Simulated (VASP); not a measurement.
Data:

```xyz
1
Lattice="0.0000 2.2679 2.2679 2.2679 0.0000 2.2679 2.2679 2.2679 0.0000" Properties=species:S:1:pos:R:3 pbc="T T T"
Sr     0.0000     0.0000     0.0000
```

Method: PBEsol GGA, VASP's PBE PAW potentials (set 64) (plane waves; VASP 6.6.1). Numerical set-up: 500 eV cut-off, 14×14×14 Γ-centred mesh, first-order Methfessel-Paxton smearing of 0.10 eV, potentials Sr_sv.

Energy and stress use the plane-wave basis of the starting cell.

The ions, cell shape and volume at an external pressure of 45.0 GPa are relaxed. Which structure does the run end with?

```xyz
1
Lattice="0.0000 2.1490 2.1490 2.1490 0.0000 2.1490 2.1490 2.1490 0.0000" Properties=species:S:1:pos:R:3 pbc="T T T"
Sr     0.0000     0.0000     0.0000
```
Space group Fm-3m (225), at a tolerance of 0.03 Å.

How do energy and volume change from the first to the last step?

The energy (σ→0) changes by +800.2 meV/atom and the volume by -14.9 %, in 4 ionic steps.

```csv
step,E(σ→0) (eV),max force (eV/Å),pressure (GPa),volume (Å³)
1,-0.1908,0.000,30.00,23.33
2,1.7111,0.000,67.75,16.71
3,0.5548,0.000,43.88,20.05
4,0.6094,0.000,45.05,19.85
```

The crystal is elemental Sr in the fcc structure. This run relaxes it under an external pressure of 45 GPa, where fcc is hypothetical: real strontium leaves it for other structures at much lower pressure. Symmetry was kept, so distortions that lower it aren't found.
